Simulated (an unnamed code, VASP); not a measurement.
**Two plane-wave programs on VP2Cl4**

```
P V Cl
1.0
     6.65974    0.00000    0.00000
     0.00000    6.65974    0.00000
     0.00000    0.00000    4.20214
P V Cl
2 1 4
Direct
  0.00000 0.50000 0.50000
  0.50000 0.00000 0.50000
  0.00000 0.00000 0.00000
  0.22100 0.22100 0.00000
  0.77900 0.22100 0.00000
  0.77900 0.77900 0.00000
  0.22100 0.77900 0.00000
```

The cell was built by a generator and needn't be a form met in nature.

Alike in both runs: task single point; functional r2SCAN; k mesh 5 × 5 × 8; no spin polarisation.

```csv
,VASP,unnamed code
version,VASP 6.6.1,unnamed code
potentials or method,"VASP PAW PBE potentials, release 64 (P, V_sv, Cl)",PAW plane waves
plane-wave cutoff (eV),520,500
occupations,"fermi-dirac, width 0.1 eV",fermi-dirac
valence electrons in the cell,51,51
```

|  | VASP | unnamed code | unnamed code less VASP |
| --- | --- | --- | --- |
| pressure (GPa) | 4.4 | 4.5 | +0.04 |
| largest component of the traceless stress (GPa) | 8.41 | 8.46 | +0.046 |
| rms of the force components (eV/Å) | 1.327 | 1.330 | +0.0029 |

Atom by atom the forces differ by 0.003 eV/Å (rms over components).

Caveats: the PAW data sets were made with another functional, which shifts forces and pressure a little (VASP); an odd number of electrons without spin polarisation forces a metal; a magnetic or distorted state may lie lower; the run has no spin polarisation.
